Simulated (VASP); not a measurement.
Level of theory: LDA (Ceperley-Alder, Perdew-Zunger), VASP's LDA PAW potentials (set 64) (plane waves; VASP 6.6.1).

VASP ran on this input.

File POSCAR:
```
NaBr
1
    0.0000000000     2.8943219294     2.8943219294
    2.8943219294     0.0000000000     2.8943219294
    2.8943219294     2.8943219294     0.0000000000
Na Br
1 1
Direct
  0.0000000000   0.0000000000   0.0000000000
  0.5000000000   0.5000000000   0.5000000000
```

### KPOINTS
```
Automatic
0
gamma
9 9 9
```

INCAR:
```
# general
SYSTEM   =  NaBr
PREC     =  Accurate
ENCUT    =  520   # plane-wave cut-off (eV)
LREAL    =  .FALSE.   # projection in real space or not
LASPH    =  .TRUE.   # aspherical one-centre terms

# electronic loop
EDIFF    =  1E-7   # SCF stop (eV)
NELM     =  100
ALGO     =  Normal   # blocked Davidson
LMAXMIX  =  4

# smearing
ISMEAR   =  -5

# ions
ISIF     =  2   # forces and stress, cell fixed

# output
LWAVE    =  .FALSE.
LCHARG   =  .TRUE.
LORBIT   =  11
NEDOS    =  601
```

POTCAR, in this order: Na_pv Br (LDA.64 set). Program: vasp_std.

### Question
Predict the energy per atom (σ→0), band gap (on the k-mesh).

### Answer

```yaml
energy per atom (σ→0): -3376 meV/atom
band gap (on the k-mesh): 4.09 eV
```

File OSZICAR:
```
...
DAV:   6    -0.676996220435E+01    0.10221E+00   -0.14790E-01   887   0.291E+00    0.100E+00
DAV:   7    -0.675240607568E+01    0.17556E-01   -0.56854E-02   977   0.166E+00    0.510E-01
DAV:   8    -0.675164606389E+01    0.76001E-03   -0.29511E-03   881   0.595E-01    0.106E-01
DAV:   9    -0.675159782420E+01    0.48240E-04   -0.13263E-04   896   0.123E-01    0.395E-02
DAV:  10    -0.675160164122E+01   -0.38170E-05   -0.15434E-05   926   0.543E-02    0.212E-03
DAV:  11    -0.675160154043E+01    0.10079E-06   -0.14714E-06   875   0.178E-02    0.784E-04
DAV:  12    -0.675160153465E+01    0.57792E-08   -0.64564E-08   520   0.278E-03
   1 F= -.67516015E+01 E0= -.67516015E+01  d E =0.000000E+00
```

The compound is NaBr in the rock salt structure. It was relaxed first, which changed the volume by -9 %.
